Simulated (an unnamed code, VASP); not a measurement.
# Two plane-wave programs on Sr2TiCuO6

POSCAR

```
Sr2TiCuO6
1.0
    0.0000000000      5.4019210000      0.0000000000
    5.4019210000      0.0000000000      0.0000000000
    2.7009610000      2.7009610000     -4.1867630000
Sr Cu O Ti
2 1 6 1
Direct
    0.7500000000      0.2500000000      0.5000000000
    0.2500000000      0.7500000000      0.5000000000
    0.0000000000      0.0000000000      0.0000000000
    0.2760000000      0.2760000000      0.4480000000
    0.7240000000      0.7240000000      0.5520000000
    0.2130000000      0.2890000000      0.0000000000
    0.2890000000      0.7870000000      0.0000000000
    0.7870000000      0.7110000000      0.0000000000
    0.7110000000      0.2130000000      0.0000000000
    0.5000000000      0.5000000000      0.0000000000
```

Contents of INCAR.step1:

```
  PREC = Accurate
  ENCUT = 520
  ISMEAR = -1
  SIGMA = 0.0237
  LREAL = F
  LASPH = T
  NELM = 100
  NBANDS = 50
  GGA = PE
  ALGO = Normal
  EDIFF = 1E-4
  LWAVE = T
  LCHARG = F
```

INCAR.step2

```
  PREC = Accurate
  ENCUT = 520
  EDIFF = 1E-6
  ISMEAR = -1
  SIGMA = 0.0237
  LREAL = F
  LASPH = T
  NELM = 100
  ALGO = Normal
  ISIF = 2
  LWAVE = F
  LCHARG = T
  METAGGA = R2SCAN
  LMIXTAU = T
  LELF = T
  LVHAR = T
  NBANDS = 50
  ISTART = 1
```

The input KPOINTS:

```
regular mesh
0
Gamma
  6 6 6
```

Input for the unnamed code:

```yaml
crystal:
  lattice:
    - [0.0, 5.401921, 0.0]
    - [5.401921, 0.0, 0.0]
    - [2.700961, 2.700961, -4.186763]
  atoms:
    - { symbol: Sr, position: [0.75, 0.25, 0.5] }
    - { symbol: Sr, position: [0.25, 0.75, 0.5] }
    - { symbol: Cu, position: [0.0, 0.0, 0.0] }
    - { symbol: O, position: [0.276, 0.276, 0.448] }
    - { symbol: O, position: [0.724, 0.724, 0.552] }
    - { symbol: Ti, position: [0.5, 0.5, 0.0] }
    - { symbol: O, position: [0.213, 0.289, 0.0] }
    - { symbol: O, position: [0.289, 0.787, 0.0] }
    - { symbol: O, position: [0.787, 0.711, 0.0] }
    - { symbol: O, position: [0.711, 0.213, 0.0] }
  symmetry: { tolerance: 0.0003 }
kpoints:
  mp_grid: { grid: [6, 6, 6], shift: [0, 0, 0] }
  band_path:
    path:
      - [0.0, 0.0, 0.0]
      - [0.5, 0.5, 0.5]
      - [0.5, 0.5, 0.75]
      - [0.5, 0.0, 0.5]
      - [0.0, 0.0, 0.0]
      - [0.0, 0.0, 0.5]
      - [0.29191072, 0.0, 0.64595536]
      - [0.70808928, 0.0, 0.35404464]
      - [0.0, 0.0, 0.0]
      - [0.5, 0.5, 0.5]
      - [0.70808928, 0.29191072, 0.5]
    npoints: 6
magnetization:
  spin_polarized: false
scf:
  occupations: { method: fermi_dirac, width: 0.0237 }
  lower_state_search: "off"
  max_iter: 200
hamiltonian:
  pseudopotentials: { kind: paw }
  xc: r2scan
basis:
  ecutwfc: 500
  fft_grid_basis: typed
output:
  forces: true
  stress: true
  eigenvalues: true
  populations: true
  elf: true
  write_potential: true
  volumetric_format: npy
  dos:
    e_range: [-12, 8]
    de: 0.05
    projected: { site_lists: { Cu: [Cu], O: [O], Sr: [Sr], Ti: [Ti] } }
checkpoint:
  read: saved_state
```

The cell was built by a generator and needn't be a form met in nature.

Alike in both runs: task single point; functional r2SCAN; k mesh 6 × 6 × 6; occupations fermi-dirac, width 0.0237 eV; no spin polarisation.

```csv
,VASP,unnamed code
version,VASP 6.6.1,unnamed code
potentials or method,"VASP PAW PBE potentials, release 64 (Sr_sv, Cu, O, Ti_sv)",PAW plane waves
plane-wave cutoff (eV),520,500
valence electrons in the cell,79,87
```

|  | VASP | unnamed code | unnamed code less VASP |
| --- | --- | --- | --- |
| pressure (GPa) | -2.1 | -3.1 | -0.99 |
| largest component of the traceless stress (GPa) | 1.13 | 1.22 | +0.085 |
| rms of the force components (eV/Å) | 0.747 | 0.744 | -0.0023 |

The functional is the same, so the differences come from potentials, cutoffs and numerics. The two sets of potentials don't hold the same shells in valence.

Caveats: the PAW data sets were made with another functional, which shifts forces and pressure a little (VASP); an odd number of electrons without spin polarisation forces a metal; a magnetic or distorted state may lie lower; the run has no spin polarisation; semilocal functionals often make such compounds metallic where correlation or magnetic order opens a gap, which also shifts bond lengths. With open d or f shells a metallic result of r2SCAN can be an artefact of self-interaction; +U or a hybrid may open a gap.
